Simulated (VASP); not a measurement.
Wanted: the native input for a VASP 6.6.1 run.

| Item | Value |
| --- | --- |
| Task | single point |
| Functional | PBEsol |
| Potentials or basis | VASP PAW PBE potentials, release 64 (Cu, S) |
| Cutoff | 520 eV |
| k mesh | 14 × 14 × 14 |
| Occupations | fermi-dirac, width 0.05 eV |
| Spin | no spin polarisation |
| Dipole correction | no |
| Further INCAR settings | ALGO = Normal; EDIFF = 1e-06; NBANDS = 16 |

The structure of CuS (zincblende type) lies in POSCAR:

```
CuS
1.0
    0.0000000000      1.9636619657      1.9636619657
    1.9636619657      0.0000000000      1.9636619657
    1.9636619657      1.9636619657      0.0000000000
Cu S
1 1
Direct
    0.0000000000      0.0000000000      0.0000000000
    0.2500000000      0.2500000000      0.2500000000
```

One way to write it, as run:

INCAR

```
PREC = Accurate
ENCUT = 520
EDIFF = 1E-6
ISMEAR = -1
SIGMA = 0.05
LREAL = F
LASPH = T
NELM = 100
ALGO = Normal
ISIF = 2
LWAVE = F
LCHARG = F
GGA = PS
NBANDS = 16
```

KPOINTS

```
regular mesh
0
Gamma
  14 14 14
```

Potentials or basis: VASP PAW PBE potentials, release 64 (Cu, S).

Launch:

```bash
$ cat potpaw_PBE.64/Cu/POTCAR potpaw_PBE.64/S/POTCAR > POTCAR
$ mpirun -np 1 vasp_std > vasp.out
```

Results of the run:

| Item | Value |
| --- | --- |
| Pressure | 482.5 GPa |
| Band gap on the k mesh | zero (an odd number of electrons rules out a gap without spin polarisation) |

Caveat: the cell stands under pressure; the PAW data sets were made with another functional, which shifts forces and pressure a little.

Run time: 40 s on 1 thread of Intel Xeon 8259CL, on a shared host, peak memory 0.15 GiB.
